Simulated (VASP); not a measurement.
These are PBE GGA, VASP's PBE PAW potentials (set 64) (plane waves; VASP) values and carry that method's errors.

VASP input:

### POSCAR
```
Sr8Ti8O23
7.892820
  0.9999999723   0.0000000000   0.0000000000
  0.0000000000   0.9999999723   0.0000000000
  0.0000000000   0.0000000000   0.9999999723
Sr Ti O
8 8 23
direct
  0.9736087876   0.9997038678   0.9922363475
  0.9844197734   0.0036989847   0.5045115131
  0.9783960390   0.5184375889   0.9946802112
  0.9876657899   0.5120273907   0.4993372746
  0.5172361573   0.9872363801   0.9931283150
  0.5098947647   0.9848107142   0.5088477044
  0.5019608632   0.5332640520   0.9957538858
  0.5009076163   0.5214263620   0.5081008827
  0.2501084889   0.2550564449   0.2312652023
  0.2482316444   0.2525785185   0.7671520297
  0.2425302455   0.7687652498   0.2533757825
  0.2439626402   0.7630368258   0.7422326329
  0.7287669883   0.2541796310   0.2581375859
  0.7369028520   0.2556498996   0.7464572986
  0.7458836582   0.7577619521   0.2515399103
  0.7489756365   0.7541415603   0.7489294118
  0.2485633825   0.0028099405   0.2903303296
  0.0250053573   0.2554953739   0.2815295040
  0.2683668870   0.2273143146   0.9997157596
  0.2525856199   0.0097163520   0.6961845874
  0.0107871807   0.2450551549   0.7349130123
  0.2861261868   0.4818156121   0.2647361057
  0.0052162156   0.7202495503   0.2425636041
  0.2516378021   0.7419601151   0.9994966066
  0.2493315727   0.4878308858   0.7291400533
  0.9984710425   0.7613981466   0.7596713171
  0.2453128913   0.7222924412   0.4967671529
  0.7803571868   0.0007797785   0.2492639167
  0.4963291827   0.2231601316   0.2937339235
  0.7591424793   0.2439065280   0.0016305074
  0.7421613747   0.0049723085   0.7524842041
  0.4927267309   0.2520683331   0.7043151285
  0.7751110639   0.2572996535   0.5006341325
  0.7510496953   0.4947788112   0.2390040603
  0.5011022653   0.7512113189   0.2480463850
  0.7459334471   0.7585319766   0.0014635006
  0.7466791890   0.5024354378   0.7624871926
  0.4961216512   0.7555931590   0.7542619874
  0.7506006501   0.7480282539   0.5005590406
```

File KPOINTS:
```
Automatic mesh
0
Gamma
1 1 1
0 0 0
```

**INCAR**
```
# general
SYSTEM     = Sr8Ti8O23
PREC       = Normal
ENCUT      = 400
LREAL      = Auto   # projection in real space or not
LASPH      = .TRUE.   # aspherical one-centre terms
ISYM       = 0
NELECT     = 251.0

# electronic loop
EDIFF      = 1E-6   # SCF stop (eV)
NELM       = 100   # most electronic steps
NELMIN     = 4
ALGO       = Fast
LMAXMIX    = 4

# smearing
ISMEAR     = 0   # Gaussian
SIGMA      = 0.05

# functional
GGA        = PE   # PBE

# spin
ISPIN      = 2
NUPDOWN    = 1

# output
LWAVE      = .TRUE.
LCHARG     = .FALSE.
LORBIT     = 11   # lm-projected

# other
LHYPERFINE = .TRUE.
```

POTCAR, in this order: Sr_sv Ti O (PBE.64 set). Program: vasp_gam. Read from the step before: WAVECAR. The INCAR's line for the spin-polarised start is left out here.

Output of the run:

File OSZICAR:
```
       N       E                     dE             d eps       ncg     rms          rms(c)
DAV:   1    -0.300796466414E+03   -0.30080E+03   -0.32208E-04   750   0.199E-02    0.103E-02
RMM:   2    -0.300796467080E+03   -0.66604E-06   -0.11879E-05   659   0.995E-03    0.979E-03
RMM:   3    -0.300796466631E+03    0.44840E-06   -0.34739E-06   509   0.565E-03    0.488E-03
RMM:   4    -0.300796466741E+03   -0.10974E-06   -0.86844E-07   449   0.272E-03
   1 F= -.30079647E+03 E0= -.30079647E+03  d E =-.523614E-06  mag=     1.0000
```

File OUTCAR:
```
------------------------ aborting loop because EDIFF is reached ----------------------------------------
  FORCE on cell =-STRESS in cart. coord.  units (eV):
  Direction    XX          YY          ZZ          XY          YZ          ZX
  --------------------------------------------------------------------------------------
  Total        7.1303942      5.6265795      6.4902584     -1.3424708     -0.3214656     -0.4043735
  in kB       23.2341915     18.3340529     21.1483268     -4.3744039     -1.0474868     -1.3176397
  external PRESSURE =      20.9055238 kB  Pullay stress =       0.0000000 kB
  volume of cell :      491.70
      direct lattice vectors                 reciprocal lattice vectors
     7.892819781  0.000000000  0.000000000     0.126697432  0.000000000  0.000000000
     0.000000000  7.892819781  0.000000000     0.000000000  0.126697432  0.000000000
     0.000000000  0.000000000  7.892819781     0.000000000  0.000000000  0.126697432
 POSITION                                       TOTAL-FORCE (eV/Angst)
 -----------------------------------------------------------------------------------
      7.68452      7.89048      7.83154         0.034348     -0.061232     -0.014086
      7.76985      0.02920      3.98202        -0.111863      0.010697      0.065172
      7.72230      4.09193      7.85083        -0.066583      0.052689      0.030918
      7.79547      4.04134      3.94118        -0.045265     -0.002922     -0.002420
      4.08245      7.79208      7.83858        -0.048787     -0.049544      0.038389
      4.02451      7.77293      4.01624        -0.033719      0.080337     -0.005686
      3.96189      4.20896      7.85931         0.073324     -0.043392      0.092476
      3.95357      4.11552      4.01035         0.064655     -0.065145     -0.100547
      1.97406      2.01311      1.82533        -0.031428      0.133468      0.059174
      1.95925      1.99356      6.05499        -0.053867     -0.166671     -0.005405
      1.91425      6.06773      1.99985         0.023813      0.060774     -0.040592
      1.92555      6.02251      5.85831         0.089681      0.064008      0.119581
      5.75203      2.00619      2.03743         0.049280      0.100227     -0.061697
      5.81624      2.01780      5.89165        -0.010269      0.042449     -0.007240
      5.88713      5.98088      1.98536        -0.028499     -0.029557      0.029998
      5.91153      5.95230      5.91116        -0.084315      0.009394      0.017671
      1.96187      0.02218      2.29152        -0.054078      0.025400      0.026097
      0.19736      2.01658      2.22206         0.043557      0.029706     -0.071366
      2.11817      1.79415      7.89058         0.002887     -0.067372     -0.028288
      1.99361      0.07669      5.49486         0.017659      0.011774      0.047550
      0.08514      1.93418      5.80054         0.010141      0.003272      0.018897
      2.25834      3.80288      2.08951         0.017582     -0.136214     -0.088583
      0.04117      5.68480      1.91451        -0.003447     -0.015663      0.019697
      1.98613      5.85616      7.88885         0.035470      0.049492     -0.006724
      1.96793      3.85036      5.75497         0.000166      0.123871      0.065631
      7.88075      6.00958      5.99595        -0.003107     -0.056934     -0.044112
      1.93621      5.70092      3.92089         0.020975      0.008701      0.002272
      6.15922      0.00615      1.96740         0.070162      0.009397     -0.021375
      3.91744      1.76136      2.31839         0.052118     -0.039440      0.018725
      5.99177      1.92511      0.01287        -0.017770     -0.006898      0.047854
      5.85775      0.03925      5.93922        -0.010423     -0.027104     -0.002224
      3.88900      1.98953      5.55903        -0.052537     -0.018014     -0.056449
      6.11781      2.03082      3.95141        -0.049911     -0.032918     -0.013806
      5.92790      3.90520      1.88642        -0.076302     -0.043114      0.005970
      3.95511      5.92918      1.95779         0.101528      0.061817     -0.026464
      5.88752      5.98696      0.01155         0.016955      0.006075     -0.043649
      5.89340      3.96563      6.01817         0.019340      0.001517     -0.011566
      3.91580      5.96376      5.95325         0.014077     -0.023707     -0.022384
      5.92436      5.90405      3.95082         0.024453      0.000775     -0.031408
 -----------------------------------------------------------------------------------
    total drift:                                0.025199      0.002921     -0.028201
  FREE ENERGIE OF THE ION-ELECTRON SYSTEM (eV)
  ---------------------------------------------------
  free  energy   TOTEN  =      -300.7964667410 eV

  energy  without entropy=     -300.7964662174  energy(sigma->0) =     -300.79646648

 total charge

# of ion       s       p       d       tot
------------------------------------------
    1        2.001   5.789   0.224   8.014
    2        2.001   5.800   0.223   8.024
    3        2.000   5.788   0.216   8.004
    4        1.999   5.794   0.211   8.004
    5        2.001   5.789   0.221   8.010
    6        2.004   5.805   0.235   8.044
    7        2.001   5.790   0.222   8.014
    8        2.001   5.798   0.223   8.022
    9        0.594   1.097   2.949   4.640
   10        0.565   1.046   2.872   4.483
   11        0.525   1.011   2.704   4.240
   12        0.498   0.980   2.647   4.124
   13        0.522   0.986   2.707   4.215
   14        0.507   1.010   2.653   4.170
   15        0.521   1.059   2.700   4.280
   16        0.520   1.106   2.726   4.352
   17        1.591   3.483   0.000   5.075
   18        1.596   3.455   0.000   5.051
   19        1.593   3.518   0.000   5.111
   20        1.587   3.485   0.000   5.072
   21        1.588   3.468   0.000   5.057
   22        1.595   3.461   0.000   5.055
   23        1.587   3.496   0.000   5.082
   24        1.584   3.474   0.000   5.058
   25        1.589   3.465   0.000   5.055
   26        1.584   3.512   0.000   5.097
   27        1.588   3.502   0.000   5.090
   28        1.586   3.501   0.000   5.087
   29        1.592   3.489   0.000   5.081
   30        1.584   3.475   0.000   5.058
   31        1.583   3.522   0.000   5.104
   32        1.587   3.485   0.000   5.072
   33        1.589   3.501   0.000   5.089
   34        1.587   3.486   0.000   5.073
   35        1.586   3.498   0.000   5.084
   36        1.582   3.536   0.000   5.118
   37        1.583   3.511   0.000   5.094
   38        1.582   3.520   0.000   5.102
   39        1.583   3.521   0.000   5.104
--------------------------------------------------
tot         56.766 135.011  23.733 215.510

 magnetization (x)

# of ion       s       p       d       tot
...
```
(Selected blocks of OUTCAR.)

This is a single-point run at fixed atoms and cell; forces of up to 0.18 eV/Å remain, so the structure is not relaxed at this level. At this cut-off the stress carries a Pulay error, which pulls relaxed volumes low. The cell is charged, with a uniform compensating background.  The supercell is sampled at Γ alone, which is coarse: total energies, pressure and levels can be off, energies of defects by several tenths of an eV. The total moment is held at 1 μB, and the Ti moments are of mixed sign (from -0.33 to 0.56 μB); other spin arrangements were not compared here.

The cell is a 2×2×2 supercell built from cubic SrTiO3 with one oxygen atom removed (an oxygen vacancy), charge -1.
